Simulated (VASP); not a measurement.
Given:

```xyz
3
Lattice="1.7734 -3.0717 0.0000 1.7734 3.0717 0.0000 0.0000 0.0000 5.5959" Properties=species:S:1:pos:R:3 pbc="T T T"
Pt     0.0000     0.0000     0.0000
S      1.7734     1.0239     1.2341
S      1.7734    -1.0239     4.3619
```

Computed with r2SCAN meta-GGA, VASP's PBE PAW potentials (set 64) (plane waves; VASP). Numerical set-up: 520 eV cut-off, 8×8×5 Γ-centred mesh, tetrahedra with Blöchl corrections, potentials Pt S.

### Question
The job: PtS2 (1T layered), 3 atoms, r2SCAN, static run plus bands along high-symmetry lines (9 segments of 6 points), 520 eV, 8×8×5 Γ-centred mesh. Roughly how much core time does it take on a busy server core?

### Answer
About 2 core-minutes (one run on a shared machine, a rough figure). It had 40 irreducible k-points on the mesh, besides those of the band path, 15 bands, up to 1683 plane waves and 17 electronic steps.

The compound is PtS2 in the 1T layered structure. It was relaxed first, which changed the volume by +11 %.
